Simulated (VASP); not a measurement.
Four VASP jobs (plane waves, PAW):

A. LaOF (space group P4/nmm), 6 atoms, r2SCAN, static run, 520 eV, 6×6×5 Γ-centred mesh
B. MgH2 (rutile), 6 atoms, PBE, static run, 400 eV, 6×6×8 Γ-centred mesh
C. SnF4 (space group I4/mmm), 5 atoms, PBEsol, static run, 520 eV, 9×9×9 Γ-centred mesh
D. NbN (rock salt), 2 atoms, optB86b-vdW, static run, 520 eV, 14×14×14 Γ-centred mesh

Costs are core time on shared hosts, one run each; read them as rough ratios.

Question: Order them by core time, cheapest first.

Answer: B (20 core-seconds), D (80 core-seconds), C (5 core-minutes), A (20 core-minutes)
